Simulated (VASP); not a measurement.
Calculation: PBE GGA, VASP's PBE PAW potentials (set 64) (plane waves; VASP 6.6.1).

Input for VASP

### POSCAR
```
HgSe
1
    0.0000000000     3.1347137062     3.1347137062
    3.1347137062     0.0000000000     3.1347137062
    3.1347137062     3.1347137062     0.0000000000
Hg Se
1 1
Direct
  0.0000000000   0.0000000000   0.0000000000
  0.2500000000   0.2500000000   0.2500000000
```

### INCAR
```
ALGO = Normal
EDIFF = 1E-7
ENCUT = 520
GGA = PE
ISIF = 2
ISMEAR = -5
LASPH = .TRUE.
LCHARG = .TRUE.
LMAXMIX = 6
LORBIT = 11
LREAL = .FALSE.
LWAVE = .FALSE.
NEDOS = 601
NELM = 100
PREC = Accurate
SYSTEM = HgSe
```

KPOINTS:
```
Automatic mesh
0
Gamma
11 11 11
0 0 0
```

POTCAR, in this order: Hg Se (PBE.64 set). Program: vasp_std.

The resulting files:

File OSZICAR:
```
       N       E                     dE             d eps       ncg     rms          rms(c)
DAV:   1     0.113401129279E+03    0.11340E+03   -0.85563E+03  1456   0.122E+03
DAV:   2     0.682511975932E+00   -0.11272E+03   -0.10730E+03  1631   0.278E+02
DAV:   3    -0.436551061748E+01   -0.50480E+01   -0.50271E+01  1721   0.602E+01
DAV:   4    -0.439403653306E+01   -0.28526E-01   -0.28521E-01  1576   0.470E+00
DAV:   5    -0.439420300601E+01   -0.16647E-03   -0.16647E-03  1751   0.341E-01    0.675E+00
DAV:   6    -0.409801571703E+01    0.29619E+00   -0.62810E-01  2128   0.118E+01    0.537E+00
DAV:   7    -0.408998574483E+01    0.80300E-02   -0.11833E-01  1561   0.281E+00    0.252E+00
DAV:   8    -0.408933417675E+01    0.65157E-03   -0.13741E-02  1546   0.166E+00    0.195E-01
DAV:   9    -0.408918513567E+01    0.14904E-03   -0.20429E-03  1716   0.693E-01    0.708E-02
DAV:  10    -0.408918974960E+01   -0.46139E-05   -0.19523E-04  1536   0.199E-01    0.331E-02
DAV:  11    -0.408920726513E+01   -0.17516E-04   -0.54699E-05  1496   0.849E-02    0.130E-02
DAV:  12    -0.408920485074E+01    0.24144E-05   -0.11946E-05  1627   0.512E-02    0.517E-03
DAV:  13    -0.408920515193E+01   -0.30119E-06   -0.17845E-06  1476   0.903E-03    0.300E-03
DAV:  14    -0.408920505435E+01    0.97586E-07   -0.15317E-07  1258   0.434E-03
   1 F= -.40892051E+01 E0= -.40892051E+01  d E =0.000000E+00
```

**OUTCAR**
```
------------------------ aborting loop because EDIFF is reached ----------------------------------------
  FORCE on cell =-STRESS in cart. coord.  units (eV):
  Direction    XX          YY          ZZ          XY          YZ          ZX
  --------------------------------------------------------------------------------------
  Total       -0.0019117     -0.0019117     -0.0019117      0.0000000     -0.0000000      0.0000000
  in kB       -0.0497175     -0.0497175     -0.0497175      0.0000000     -0.0000000      0.0000000
  external PRESSURE =      -0.0497175 kB  Pullay stress =       0.0000000 kB
  volume of cell :       61.61
      direct lattice vectors                 reciprocal lattice vectors
     0.000000000  3.134713706  3.134713706    -0.159504199  0.159504199  0.159504199
     3.134713706  0.000000000  3.134713706     0.159504199 -0.159504199  0.159504199
     3.134713706  3.134713706  0.000000000     0.159504199  0.159504199 -0.159504199
  FREE ENERGIE OF THE ION-ELECTRON SYSTEM (eV)
  ---------------------------------------------------
  free  energy   TOTEN  =        -4.0892050543 eV

  energy  without entropy=       -4.0892050543  energy(sigma->0) =       -4.08920505

 total charge

# of ion       s       p       d       tot
------------------------------------------
    1        0.701   0.347   9.390  10.439
    2        1.467   2.270   0.027   3.764
--------------------------------------------------
tot          2.169   2.617   9.417  14.203
```
(Selected blocks of OUTCAR.)

OUTCAR:
```
 val. band max:        0.9140942542   @ k =   0.0000   0.0000   0.0000

 cond. band min:       0.9140943048   @ k =   0.0000   0.0000   0.0000


 Fermi energy:         0.9139470038

 k-point     1 :       0.0000    0.0000    0.0000
  band No.  band energies     occupation
      1     -11.9470      2.00000
      2      -5.7500      2.00000
      3      -5.7500      2.00000
      4      -5.7500      2.00000
      5      -5.1529      2.00000
      6      -5.1529      2.00000
      7      -0.1350      2.00000
      8       0.9141      2.00000
      9       0.9141      2.00000
     10       0.9141      0.00000
     11       6.5072      0.00000
     12       6.5072      0.00000
     13       6.5072      0.00000

 k-point     2 :       0.0909    0.0000    0.0000
  band No.  band energies     occupation
      1     -11.9181      2.00000
      2      -5.7363      2.00000
      3      -5.7363      2.00000
      4      -5.7342      2.00000
      5      -5.1540      2.00000
      6      -5.1540      2.00000
      7      -0.6165      2.00000
      8       0.8421      2.00000
      9       0.8421      2.00000
     10       1.2766      0.00000
     11       6.2665      0.00000
     12       6.6133      0.00000
     13       6.6133      0.00000

 k-point     3 :       0.1818    0.0000    0.0000
  band No.  band energies     occupation
      1     -11.8393      2.00000
      2      -5.7011      2.00000
      3      -5.7011      2.00000
      4      -5.6736      2.00000
      5      -5.1542      2.00000
      6      -5.1542      2.00000
      7      -1.4637      2.00000
      8       0.6577      2.00000
      9       0.6577      2.00000
     10       1.7336      0.00000
     11       6.0869      0.00000
     12       6.8616      0.00000
     13       6.8616      0.00000

 k-point     4 :       0.2727    0.0000    0.0000
  band No.  band energies     occupation
      1     -11.7336      2.00000
      2      -5.6593      2.00000
      3      -5.6593      2.00000
...
```

For a metal the tetrahedron method with Blöchl corrections gives inexact stress and forces. Unless said otherwise, spin-orbit coupling is left out, though it shifts the bands of the heavy elements here.

The compound is HgSe in the zinc blende structure. It was relaxed first, which changed the volume by +10 %.
